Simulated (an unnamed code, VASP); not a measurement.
# Cross-check of SnO2 between VASP and the unnamed code

Wanted: the spread between two codes on one cell, functional and k mesh. The structure shown is the end of the unnamed-code relaxation below.

Program: the unnamed code. Level of theory: plane waves, with VASP 6.6.1 beside it; PBE. Results are calculated unless marked as measured.

**1. Starting point**

The cell holds 3 atoms: 1 Sn and 2 O. Cell: a = 3.228 Å, b = 3.228 Å, c = 28.308 Å, α = 90.0°, β = 90.0°, γ = 120.0°. Vacuum lies along c.

**2. The unnamed code: relaxation, PBE**

The unnamed code runs on its default PAW (the set named soft_2) files.

This run makes the geometry at which the two programs are then compared.

The input, input.yaml:

```yaml
crystal:
  lattice:
    - [3.2276912729, 0.0, 0.0]
    - [-1.6138456364, 2.7952626379, 0.0]
    - [0.0, 0.0, 28.308]
  atoms:
    - { symbol: Sn, position: [0.0, 0.0, 0.3532570298] }
    - { symbol: O, position: [0.3333333333, 0.6666666667, 0.3889910484] }
    - { symbol: O, position: [0.6666666667, 0.3333333333, 0.3175230112] }
  periodic: [true, true, false]
kpoints:
  mp_grid: { grid: [9, 9, 1] }
hamiltonian:
  xc: pbe
scf:
  occupations: { method: gaussian, width: 0.02 }
output:
  forces: true
  stress: true
  eigenvalues: true
  write_density: true
  write_potential: true
  elf: true
  volumetric_format: npy
relax:
  adjacent_minimum: "off"
  f_tol: 0.005
  max_steps: 80
  cell: { stress_2d_tol: 0.02 }
```

Command:

```console
$ dft run input.yaml --threads 8 --pin off --max-ram 14336MiB --backend cpu --events-out ev --progress --plain --runs-dir out
```

Numbers of over 12 decimals in the logs are rounded to 6 here.

Log:

```text
Engine: dft, aarch64-unknown-linux-gnu
Pseudopotentials: kind: paw
Pseudopotential: Sn, paw, valence charge 14, recommended cutoff 420 eV (normal), Sn.paw
Pseudopotential: O, paw, valence charge 6, recommended cutoff 420 eV (normal), O.paw
Functional definition: PBE
  parameter kappa = 0.804
  parameter beta = 0.066725
  exchange = pbe_x(kappa = kappa, mu = beta*pi^2/3)
  correlation = pbe_c(beta = beta)
Crystal: 3 atoms, lattice volume = 255.402 Å³
Basis set: ecut = 420 eV, 5075 PW (Γ), exchange–correlation on 48×48×384 points (8 copies of the dense FFT grid, shifted against one another)
Bands: 17, of which v1, the nominal top of the filled ones, is band 13 counted from 1 (12 counted from 0)
Symmetry: 12 space group operations
Space group: P-3m1 (ITA 164), of the structure as read, at distance tolerance 6.3e-5 Å
k-points: 12 of 81
Non-local potential: Sn, projectors of the file, l = 0: 2, l = 1: 2, l = 2: 2, l = 3: 2
Non-local potential: O, projectors of the file, l = 0: 2, l = 1: 2, l = 2: 1
PAW form: soft (Blöchl's): semilocal exchange-correlation on the pseudo side does not see the compensation charge
PAW one-centre angular grid: Sn, 590 points (default); XC on 64 Gauss nodes
PAW one-centre angular grid: O, 110 points (default); XC on 64 Gauss nodes
Initial density: superposition of atomic densities (neutral atoms: chi_scale 0, normalization atom), corrected by the library's trained network
Initial wavefunctions: pseudopotential atomic-orbital guess
Functional: x = pbe(κ = 0.804, μ = 0.219515), c = pbe(β = 0.066725)
SCF iter   1: F=—  HF=-7158.521439 eV  |F-HF|=—  |Δ(HF+E_count)|=         —  Δρ=1.23e-3  dr2=2.52e-3  ethr=1.77e-3  ⟨swp⟩=12.7  Hψ=1817  notcnv=0
preconditioner: auto → none  [insulator: Δε(μ)=2.608 eV  Ē_g=19.180 eV  σ=0.020 eV  W_gap=1.00  n_scr=16 (ndim 8)  ℏωp=11.8 eV  f_vac=0.821  D(μ)=0.00/eV (n_scr^D=0)  ε∞_Penn≈1.4]
SCF iter   2: F=—  HF=-7158.521345 eV  |F-HF|=—  |Δ(HF+E_count)|=   9.44e-5  Δρ=7.72e-4  dr2=7.34e-4  ethr=9.70e-6  ⟨swp⟩=5.4  Hψ=797  notcnv=0
SCF iter   3: F=—  HF=-7158.521275 eV  |F-HF|=—  |Δ(HF+E_count)|=   7.03e-5  Δρ=3.00e-4  dr2=9.86e-5  ethr=2.82e-6  ⟨swp⟩=3.1  Hψ=409  notcnv=0
SCF iter   4: F=—  HF=-7158.521373 eV  |F-HF|=—  |Δ(HF+E_count)|=   9.81e-5  Δρ=9.19e-5  dr2=1.08e-5  ethr=3.79e-7  ⟨swp⟩=3.7  Hψ=451  notcnv=0
SCF iter   5: F=—  HF=-7158.521402 eV  |F-HF|=—  |Δ(HF+E_count)|=   2.98e-5  Δρ=2.12e-5  dr2=7.16e-7  ethr=4.14e-8  ⟨swp⟩=4.5  Hψ=532  notcnv=0
iter 6 did not close the SCF: its close was put off until two iterations running show no level that it waits for move by more than its bar (scf_convergence_deferred on its scf_iter line)
SCF iter   6: F=-7158.521409 eV  HF=-7158.521408 eV  |F-HF|=2.16e-7  |Δ(HF+E_count)|=   5.94e-6  Δρ=3.20e-6  dr2=1.42e-8  ethr=3.85e-10  ⟨swp⟩=25.3  Hψ=2642  notcnv=0
iter 7 did not close the SCF: its close was put off until two iterations running show no level that it waits for move by more than its bar (scf_convergence_deferred on its scf_iter line)
SCF iter   7: F=-7158.521409 eV  HF=-7158.521409 eV  |F-HF|=7.29e-10  |Δ(HF+E_count)|=   2.22e-7  Δρ=6.58e-7  dr2=1.02e-9  ethr=5.44e-11  ⟨swp⟩=14.3  Hψ=1935  notcnv=0
iter 8 did not close the SCF: its close was put off until two iterations running show no level that it waits for move by more than its bar (scf_convergence_deferred on its scf_iter line)
[...]
SCF 1 converged in 9 iterations: F = -7158.521409 eV  dr2 = 4.66e-13
  greatest PAW one-centre occupation: 0.996 electrons in one spin orbital (limit 2), on the Sn atom at site 0 (counted from 0), in its partial waves of l = 2
relax step   1: F+E_penalty+E_count = -7158.52140856 eV  Δ(F+E_penalty+E_count) = +0.000e0 eV  max|allowed force component| = 7.320e-4 eV/Å  Δτ_max = 0.0000 Å  P = -0.005 N/m  Ω = 255.402 Å³  fix = [c, alpha, beta]  reactions: c +0.000 N/m  (9 SCF iters, accepted)
Initial density: handed on by an earlier stage of this run
Initial wavefunctions: pseudopotential atomic-orbital guess (no wavefunctions were taken with the density)
iter 1 solved again at ethr=1.14e-7 eV; its pass at ethr=3.10e-3 eV (dr2=2.97e-5 eV) is discarded
SCF iter   1: F=—  HF=-7158.521410 eV  |F-HF|=—  |Δ(HF+E_count)|=         —  Δρ=5.45e-7  dr2=7.32e-10  ethr=1.14e-7  ⟨swp⟩=6.4  Hψ=2920  notcnv=0
eigensolver tolerance schedule: the retry pair's looser diagonalisation over-reported the residual by 40627.31 of it (diagonalisation noise at an unbounded share of the residual, at the tolerance the schedule requests for it); recorded, not acted on — ethr = c·dr2/N_el stays at c = 1.0e-1
preconditioner: auto → none  [insulator: Δε(μ)=2.619 eV  Ē_g=19.174 eV  σ=0.020 eV  W_gap=1.00  n_scr=16 (ndim 8)  ℏωp=11.8 eV  f_vac=0.820  D(μ)=0.00/eV (n_scr^D=0)  ε∞_Penn≈1.4]
SCF iter   2: F=—  HF=-7158.521409 eV  |F-HF|=—  |Δ(HF+E_count)|=   1.05e-6  Δρ=7.12e-7  dr2=1.15e-9  ethr=2.82e-12  ⟨swp⟩=7.2  Hψ=937  notcnv=0
SCF iter   3: F=—  HF=-7158.521409 eV  |F-HF|=—  |Δ(HF+E_count)|=  2.93e-10  Δρ=2.61e-7  dr2=1.71e-10  ethr=2.82e-12  ⟨swp⟩=2.8  Hψ=322  notcnv=0
SCF iter   4: F=—  HF=-7158.521409 eV  |F-HF|=—  |Δ(HF+E_count)|=  5.37e-11  Δρ=1.85e-7  dr2=8.43e-11  ethr=1.00e-12  ⟨swp⟩=1.6  Hψ=246  notcnv=0
SCF iter   5: F=—  HF=-7158.521409 eV  |F-HF|=—  |Δ(HF+E_count)|=  1.73e-11  Δρ=1.08e-7  dr2=2.78e-11  ethr=1.00e-12  ⟨swp⟩=1.6  Hψ=251  notcnv=0
SCF iter   6: F=—  HF=-7158.521409 eV  |F-HF|=—  |Δ(HF+E_count)|=  7.28e-12  Δρ=9.37e-8  dr2=2.13e-11  ethr=1.00e-12  ⟨swp⟩=1.3  Hψ=227  notcnv=0
SCF iter   7: F=—  HF=-7158.521409 eV  |F-HF|=—  |Δ(HF+E_count)|=  1.09e-11  Δρ=6.92e-8  dr2=1.17e-11  ethr=1.00e-12  ⟨swp⟩=1.6  Hψ=246  notcnv=0
SCF iter   8: F=—  HF=-7158.521409 eV  |F-HF|=—  |Δ(HF+E_count)|=  4.55e-12  Δρ=4.64e-8  dr2=5.21e-12  ethr=1.00e-12  ⟨swp⟩=1.8  Hψ=239  notcnv=0
SCF iter   9: F=-7158.521409 eV  HF=-7158.521409 eV  |F-HF|=3.37e-11  |Δ(HF+E_count)|=  1.64e-11  Δρ=3.13e-8  dr2=2.37e-12  ethr=1.00e-12  ⟨swp⟩=11.2  Hψ=1384  notcnv=0
SCF 2 converged in 9 iterations: F = -7158.521409 eV  dr2 = 2.37e-12
relax step   2: F+E_penalty+E_count = -7158.52140856 eV  Δ(F+E_penalty+E_count) = -5.457e-11 eV  max|allowed force component| = 7.296e-4 eV/Å  Δτ_max = 0.0000 Å  P = -0.005 N/m  Ω = 255.402 Å³  fix = [c, alpha, beta]  reactions: c +0.000 N/m  stress off target by 4.98e-3 N/m on what of the cell is left free  SCF on the basis re-selected at this cell (its energy is not comparable with the rows above)  (9 SCF iters)
basis re-selected at this cell: Δ(F+E_penalty+E_count) = -5.457e-11 eV, ΔP = -0.000 N/m vs the last step (what re-selecting the basis moved, of the pressure what is left beyond the Pulay correction that the steps carried, after the strain that the cell walked since its last selection, with what the two solves' SCF thresholds leave and, on support functions, any second-order correction that the steps lacked; it is no  [...]
WARN: The output density's exchange-correlation potential varies sharply where the density is thin. Do not read a vacuum level from v_tot or v_xc, or from such a field of the output density. On a cell that repeats whose density bears no net charge and no dipole along the vacuum's axis use v_es (v_loc + v_h of the components); under efield.dipole_correction with no amplitude use v_es + v_field, which holds any externa [...]
SCF converged after 9 iterations
Free energy (F): -7158.521409 eV
Harris-Foulkes:  -7158.521409 eV  (|F-HF|=3.37e-11)
Internal energy: -7158.521409 eV  (E = F + TS)
E sigma→0 (E₀):  -7158.521409 eV
Fermi energy:    -7.014790 eV
--- Per-component energies (eV) ---
  E_band       = -503.887551
  E_kinetic    = 537.620821
  E_local      = -42829.509284  (includes V_loc(G=0)·N_el)
  E_nonlocal   = 66.360208
  E_hartree    = 21222.431434
  E_xc         = -526.973327
  E_vxc        = -281.114276  (∫ρ·V_xc dr)
  E_paw        = -4462.360701  (= ΣΔE_a)
  E_vpaw       = -442.112629  (= ΣTr[D̂ρ^β])
  E_aug_tail   = 0.004824  (compensation charges beyond the density's cutoff)
  E_ewald      = 18833.904617
  E_smearing   = -0.000000  (= −TS)
  E_closure    = 0.000000  (closes the sum)
  Σ components = -7158.521409   (vs F -7158.521409, Δ=0.00e0)
--- Forces (eV/Å), atoms counted from 1 ---
  atom   1  Sn     0.00000000     0.00000000     0.00000000
  atom   2  O      0.00000000    -0.00000000     0.00072958
  atom   3  O      0.00000000     0.00000000    -0.00072958
  max |Σ_I F_I| component: 2.78e-17 eV/Å
--- 2D stress c σ (N/m, compression-positive) ---
       -0.004977       0.000000       0.000000
        0.000000      -0.004977       0.000000
        0.000000       0.000000       0.000000
  P = ½ c Tr σ = -0.0050 N/m
--- Band table (eV; the first three rows and the last of 12) ---
  k-point 0: bands = [... 9 lower, -9.4743, -9.0392, -9.0392, -8.8757, -5.7055, -2.5646, -0.2252, -0.2132]
  k-point 1: bands = [... 9 lower, -9.7825, -9.3357, -8.9029, -8.6196, -5.1255, -2.1445, -0.0458, 0.0330]
  k-point 2: bands = [... 9 lower, -10.3250, -9.5480, -8.7761, -8.4930, -4.0121, -1.3627, 0.3653, 0.7687]
  k-point 11: bands = [... 9 lower, -11.8029, -10.8395, -8.4615, -8.4615, -2.0847, 1.4905, 1.9857, 1.9857]
--- Relaxed structure (1 steps of the walk, 1 accepted, 1 SCFs on fresh bases) ---
  F+E_penalty+E_count = -7158.52140856 eV   max|allowed force component| = 7.296e-4 eV/Å   (the final SCF, on the basis selected at the relaxed cell)
  cell:  # Å, volume = 255.4017 Å³
    - [3.227691, -2.886753487961015e-11, 0.0]
    - [-1.613846, 2.795263, 0.0]
    - [0.0, 0.0, 28.308]
  atoms:
    - { symbol: Sn, position: [0.0, 0.0, 0.353257] }
    - { symbol: O, position: [0.333333, 0.666667, 0.3889910484] }
    - { symbol: O, position: [0.666667, 0.333333, 0.317523] }
```

It took 3.9 s on 8 threads of Arm Neoverse N1, shared host.

Reading the cycles: dr2 is the Hartree energy of the density residual (eV), the measure of convergence; HF is the Harris–Foulkes estimate of the energy, which meets the free energy F at convergence.

**3. VASP: single point, PBE**

The same cell, functional, mesh and smearing now go to VASP, with its own data sets.

Lines of VASP's logs that name or quote its potential files are left out.

The input, INCAR:

```
SYSTEM = SnO2
PREC = Accurate
ENCUT = 520
EDIFF = 1E-06
NELM = 120
ISMEAR = 0
SIGMA = 0.02
LREAL = .FALSE.
ALGO = Normal
GGA = PE
NBANDS = 19
LORBIT = 11
LWAVE = .FALSE.
LCHARG = .FALSE.
ISIF = 2
LDIPOL = .TRUE.
IDIPOL = 3
DIPOL = 0.5 0.5 0.353
LVHAR = .TRUE.
LASPH = .TRUE.
GGA_COMPAT = .FALSE.
EFERMI = MIDGAP
NELMDL = -8
```

The input, POSCAR:

```
SnO2
1.0
    3.2276912729      0.0000000000      0.0000000000
   -1.6138456364      2.7952626379      0.0000000000
    0.0000000000      0.0000000000     28.3080000000
Sn O
1 2
Direct
    0.0000000000      0.0000000000      0.3532570298
    0.3333333333      0.6666666667      0.3889910484
    0.6666666667      0.3333333333      0.3175230112
```

The input, KPOINTS:

```
Automatic mesh
0
Gamma
9 9 1
0 0 0
```

The projector-augmented-wave data sets are Sn_d and O (PBE family, release 64).

Command:

```console
$ mpirun -np 1 vasp_std
```

Log:

```text
[banner, memory and clock lines left out]
running    1 mpi-ranks, on    1 nodes
 distrk:  each k-point on    1 cores,    1 groups
 distr:  one band on    1 cores,    1 groups

 POSCAR found type information on POSCAR SnO
 POSCAR found :  2 types and       3 ions
 LDA part: xc-table for (Slater+PW92), standard interpolation
 POSCAR, INCAR and KPOINTS ok, starting setup
 FFT: planning ... GRIDC
 FFT: planning ... GRID_SOFT
 FFT: planning ... GRID
 WAVECAR not read
 entering main loop
       N       E                     dE             d eps       ncg     rms          rms(c)
DAV:   1     0.236655864526E+03    0.23666E+03   -0.11688E+04   536   0.112E+03
DAV:   2     0.152453983699E+02   -0.22141E+03   -0.21294E+03   623   0.271E+02
DAV:   3    -0.203784450460E+02   -0.35624E+02   -0.35469E+02   613   0.130E+02
DAV:   4    -0.211712938333E+02   -0.79285E+00   -0.79236E+00   623   0.231E+01
DAV:   5    -0.211840340081E+02   -0.12740E-01   -0.12739E-01   627   0.294E+00
DAV:   6    -0.211844354462E+02   -0.40144E-03   -0.40144E-03   640   0.477E-01
DAV:   7    -0.211844410881E+02   -0.56419E-05   -0.56419E-05   674   0.548E-02
DAV:   8    -0.211844411615E+02   -0.73416E-07   -0.73302E-07   504   0.661E-03    0.107E+01
DAV:   9    -0.181987262582E+02    0.29857E+01   -0.14141E+01   719   0.603E+01    0.446E+00
DAV:  10    -0.182039970799E+02   -0.52708E-02   -0.76511E-01   474   0.685E+00    0.225E+00
DAV:  11    -0.181846917286E+02    0.19305E-01   -0.78105E-02   553   0.292E+00    0.732E-01
DAV:  12    -0.181821051570E+02    0.25866E-02   -0.14111E-02   708   0.187E+00    0.101E-01
DAV:  13    -0.181826756126E+02   -0.57046E-03   -0.20459E-03   548   0.417E-01    0.384E-02
DAV:  14    -0.181827112525E+02   -0.35640E-04   -0.13987E-04   689   0.114E-01    0.166E-02
DAV:  15    -0.181827371689E+02   -0.25916E-04   -0.11537E-05   573   0.230E-02    0.959E-03
DAV:  16    -0.181828128867E+02   -0.75718E-04   -0.11964E-05   562   0.442E-02    0.599E-03
DAV:  17    -0.181829458217E+02   -0.13294E-03   -0.24413E-05   539   0.202E-02    0.545E-03
DAV:  18    -0.181829773475E+02   -0.31526E-04   -0.33878E-06   511   0.151E-02    0.132E-03
DAV:  19    -0.181829958413E+02   -0.18494E-04   -0.48811E-07   511   0.430E-03    0.934E-04
DAV:  20    -0.181830135409E+02   -0.17700E-04   -0.53133E-07   468   0.369E-03    0.784E-04
DAV:  21    -0.181830196795E+02   -0.61386E-05   -0.21650E-07   496   0.380E-03    0.226E-04
DAV:  22    -0.181830216561E+02   -0.19766E-05   -0.30610E-08   539   0.970E-04    0.261E-04
DAV:  23    -0.181830231014E+02   -0.14453E-05   -0.11973E-08   448   0.635E-04    0.653E-05
DAV:  24    -0.181830235335E+02   -0.43210E-06   -0.31728E-09   491   0.300E-04
   1 F= -.18183024E+02 E0= -.18183024E+02  d E =0.000000E+00
```

Parts of OUTCAR (step 3):

```text
ion  position               nearest neighbor table
   1  0.000  0.000  0.353-   3 2.12   2 2.12   3 2.12   2 2.12   3 2.12   2 2.12
   2  0.333  0.667  0.389-   1 2.12   1 2.12   1 2.12
   3  0.667  0.333  0.318-   1 2.12   1 2.12   1 2.12

  LATTYP: Found a hexagonal cell.
 ALAT       =     3.2276912729
 C/A-ratio  =     8.7703555286

 Subroutine GETGRP returns: Found 12 space group operations
 (whereof  6 operations were pure point group operations)

The static configuration has the point symmetry C_3v.
 The point group associated with its full space group is D_3d.

 Found     12 irreducible k-points:

   k-points           NKPTS =     12   k-points in BZ     NKDIM =     12   number of bands    NBANDS=     19

   dimension x,y,z NGX =    24 NGY =   24 NGZ =  216
   dimension x,y,z NGXF=    48 NGYF=   48 NGZF=  432

   ENCUT  =  520.0 eV  38.22 Ry    6.18 a.u.   6.00  6.00 52.63*2*pi/ulx,y,z

   NELECT =      26.0000    total number of electrons

 k-points in reciprocal lattice and weights: Automatic mesh
   0.00000000  0.00000000  0.00000000       0.012
   0.11111111  0.00000000  0.00000000       0.074
   0.22222222  0.00000000  0.00000000       0.074
   0.33333333  0.00000000  0.00000000       0.074
   0.44444444  0.00000000  0.00000000       0.074
   0.11111111  0.11111111  0.00000000       0.074
   0.22222222  0.11111111  0.00000000       0.148
   0.33333333  0.11111111  0.00000000       0.148
   0.44444444  0.11111111  0.00000000       0.074
   0.22222222  0.22222222  0.00000000       0.074
   0.33333333  0.22222222  0.00000000       0.148
   0.33333333  0.33333333  0.00000000       0.025

 dipolmoment           0.000000      0.000000      0.000003 electrons x Angstroem

 average (electrostatic) potential at core
       1-111.4721       2 -79.7153       3 -79.7153

 E-fermi :  -5.0769

 k-point     1 :       0.0000    0.0000    0.0000
  band No.  band energies     occupation
    ...
      9      -7.5344      2.00000
     10      -7.5344      2.00000
     11      -7.0979      2.00000
     12      -7.0979      2.00000
     13      -6.9331      2.00000
     14      -3.7792      0.00000
     15      -0.6208      0.00000
     16       1.7327      0.00000
     17       1.7560      0.00000
     18       2.0582      0.00000
    ...

 k-point     2 :       0.1111    0.0000    0.0000
  band No.  band energies     occupation
    ...
      9      -8.1171      2.00000
     10      -7.8426      2.00000
     11      -7.3952      2.00000
     12      -6.9617      2.00000
     13      -6.6741      2.00000
     14      -3.1973      0.00000
     15      -0.2010      0.00000
     16       1.9162      0.00000
     17       2.0015      0.00000
     18       2.2784      0.00000
    ...

 k-point     3 :       0.2222    0.0000    0.0000
  band No.  band energies     occupation
    ...
      9      -9.0688      2.00000
     10      -8.3855      2.00000
     11      -7.6027      2.00000
     12      -6.8343      2.00000
     13      -6.5447      2.00000
     14      -2.0814      0.00000
     15       0.5784      0.00000
     16       2.3233      0.00000
     17       2.7356      0.00000
     18       2.9375      0.00000
    ...

  Total        0.1935961      0.1935961      0.0475266      0.0000000      0.0000000      0.0000000
  in kB        1.2144607      1.2144607      0.2981424      0.0000000      0.0000000      0.0000000
  external PRESSURE =       0.9090212 kB  Pullay stress =       0.0000000 kB

  energy-cutoff  :      520.00
  volume of cell :      255.40
      direct lattice vectors                 reciprocal lattice vectors
     3.227691273  0.000000000  0.000000000     0.309818974  0.178874068  0.000000000
    -1.613845636  2.795262638  0.000000000     0.000000000  0.357748137  0.000000000
     0.000000000  0.000000000 28.308000000     0.000000000  0.000000000  0.035325703

 POSITION                                       TOTAL-FORCE (eV/Angst)
 -----------------------------------------------------------------------------------
      0.00000      0.00000     10.00000         0.000000     -0.000000     -0.000000
     -0.00000      1.86351     11.01156        -0.000000     -0.000000      0.050713
      1.61385      0.93175      8.98844        -0.000000      0.000000     -0.050713
 -----------------------------------------------------------------------------------
    total drift:                                0.000000      0.000000      0.000162

  FREE ENERGIE OF THE ION-ELECTRON SYSTEM (eV)
  ---------------------------------------------------
  free  energy   TOTEN  =       -18.1830235335 eV

  energy  without entropy=      -18.1830235335  energy(sigma->0) =      -18.18302353

 vacuum level on the upper side and lower side of the slab         1.956         1.956

 total charge
# of ion       s       p       d       tot
------------------------------------------
    1        0.917   1.031  10.303  12.250
    2        1.576   3.420   0.000   4.997
    3        1.576   3.420   0.000   4.997
--------------------------------------------------
tot          4.070   7.871  10.303  22.244

[... 3 further parts left out ...]
```

The run ends at a pressure of 0.09 GPa, with forces up to 0.051 eV/Å.

**4. Differences**

Known differences besides the potentials themselves: the unnamed code cuts the interaction across the vacuum, VASP repeats the sheet with a dipole correction (LDIPOL); the cutoff is 420 eV in the unnamed code and 520 eV in VASP. Total energies have different zeros and are not compared.

The two programs side by side:

| quantity | unnamed code | VASP | difference |
| --- | --- | --- | --- |
| gap on the k mesh (eV) | 2.619 | 2.595 | +0.024 |

Forces (eV/Å; atoms numbered as in POSCAR):

| atom | unnamed code x, y, z | VASP x, y, z |
| --- | --- | --- |
| Sn1 | 0.000, 0.000, 0.000 | 0.000, 0.000, 0.000 |
| O2 | 0.000, 0.000, 0.001 | 0.000, 0.000, 0.051 |
| O3 | 0.000, 0.000, -0.001 | 0.000, 0.000, -0.051 |

The forces differ by 24 meV/Å r.m.s., where the r.m.s. force is 0.000 eV/Å in the unnamed code and 0.024 eV/Å in VASP: the atoms lie near their places of rest in the unnamed code, so a percentage would say little (all taken over all components). A gap on the mesh is an upper bound, since the band edges may lie between its points. Where the cell holds vacuum, a pressure given here is an average over it and none of the material.

**5. Summary of results**

| Property | Result |
| --- | --- |
| r.m.s. force difference (single point, PBE) | 24 meV/Å |

In words: The r.m.s. force difference is 24 meV/Å (single point, PBE), beyond the 12 meV/Å picked in this series as the mark of a large difference. What causes the difference of the single point, PBE pair stays open here. How closely two codes agree says nothing of how well the functional describes the real material.

[Lines on the potential files, build, host, timing and source positions are cut from VASP's logs without a mark.]

[Logs are printed without paths, hosts, clocks, repeated set-up lines and the standing remarks that a program may print on its own settings, such as how far it seeks lower states.]

[Hosts, paths, dates, database ids (printed as entryN), source tags and the programs' standing remarks are cut or masked in the printed files.]

[VASP runs that did not converge can be left out without a line of their own.]
